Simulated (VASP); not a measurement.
Output of a VASP run:

**OSZICAR**
```
       N       E                     dE             d eps       ncg     rms          rms(c)
DAV:   1     0.116197287900E+03    0.11620E+03   -0.91064E+03  1920   0.126E+03
DAV:   2    -0.574323408228E+00   -0.11677E+03   -0.11074E+03  2117   0.295E+02
DAV:   3    -0.489383272827E+01   -0.43195E+01   -0.43044E+01  2272   0.591E+01
DAV:   4    -0.492373093340E+01   -0.29898E-01   -0.29893E-01  2052   0.516E+00
DAV:   5    -0.492411089032E+01   -0.37996E-03   -0.37995E-03  2287   0.581E-01    0.198E+01
DAV:   6    -0.445530283087E+01    0.46881E+00   -0.95090E-01  2734   0.165E+01    0.137E+01
DAV:   7    -0.443063661279E+01    0.24666E-01   -0.29570E-01  1942   0.499E+00    0.359E+00
DAV:   8    -0.442419398408E+01    0.64426E-02   -0.44849E-02  2022   0.331E+00    0.424E-01
DAV:   9    -0.442390035711E+01    0.29363E-03   -0.40703E-03  2147   0.920E-01    0.103E-01
DAV:  10    -0.442391406126E+01   -0.13704E-04   -0.11592E-04  2092   0.119E-01    0.411E-02
DAV:  11    -0.442392027367E+01   -0.62124E-05   -0.13112E-05  2087   0.466E-02    0.643E-03
DAV:  12    -0.442392016016E+01    0.11351E-06   -0.21665E-06  1491   0.260E-02
   1 F= 0.29322769E+01 E0= 0.29322320E+01  d E =0.293228E+01
```

**OUTCAR**
```
------------------------ aborting loop because EDIFF is reached ----------------------------------------
  FORCE on cell =-STRESS in cart. coord.  units (eV):
  Direction    XX          YY          ZZ          XY          YZ          ZX
  --------------------------------------------------------------------------------------
  Total        7.3396015      7.3396015      7.3396015     -0.0000000     -0.0000000      0.0000000
  in kB      299.3231994    299.3231994    299.3231994     -0.0000000     -0.0000000      0.0000000
  external PRESSURE =      -0.6768006 kB  Pullay stress =     300.0000000 kB
  volume of cell :       39.29
      direct lattice vectors                 reciprocal lattice vectors
     0.000000000  2.698179858  2.698179858    -0.185310108  0.185310108  0.185310108
     2.698179858  0.000000000  2.698179858     0.185310108 -0.185310108  0.185310108
     2.698179858  2.698179858  0.000000000     0.185310108  0.185310108 -0.185310108
  FREE ENERGIE OF THE ION-ELECTRON SYSTEM (eV)
  ---------------------------------------------------
  free  energy   TOTEN  =        -4.4239201602 eV

  energy  without entropy=       -4.4240550511  energy(sigma->0) =       -4.42396512
  enthalpy is  TOTEN    =         2.9322769140 eV   P V=        7.3561970742

 reached required accuracy - stopping structural energy minimisation
```
(Selected blocks of OUTCAR.)

### POSCAR
```
HgS
1
    0.0000000000     2.6981798575     2.6981798575
    2.6981798575     0.0000000000     2.6981798575
    2.6981798575     2.6981798575    -0.0000000000
Hg S
1 1
Direct
  0.0000000000   1.0000000000   0.0000000000
  0.2500000000   0.2500000000   0.2500000000
```

Question: Write an INCAR and KPOINTS that could have produced this output.

Answer: Several could match; the one computed here: the input of the run itself, PBEsol GGA, plane waves, VASP's PBE PAW potentials (set 64).

**KPOINTS**
```
Automatic mesh
0
G
12 12 12
0 0 0
```

**INCAR**
```
! general
SYSTEM   =  HgS
PREC     =  Accurate
ENCUT    =  500
LREAL    =  F
LASPH    =  T

! electronic loop
EDIFF    =  1E-6
NELM     =  100
ALGO     =  Normal
LMAXMIX  =  6

! smearing
ISMEAR   =  1
SIGMA    =  0.1

! functional
GGA      =  PS

! ions
IBRION   =  2
NSW      =  40
ISIF     =  3
EDIFFG   =  -0.02
PSTRESS  =  300

! output
LWAVE    =  F
LCHARG   =  F
```

POTCAR, in this order: Hg S (PBE.64 set). Program: vasp_std.

The compound is HgS in the zinc blende structure, metacinnabar; cinnabar is the stable form. It was relaxed first under an external pressure of 30 GPa.
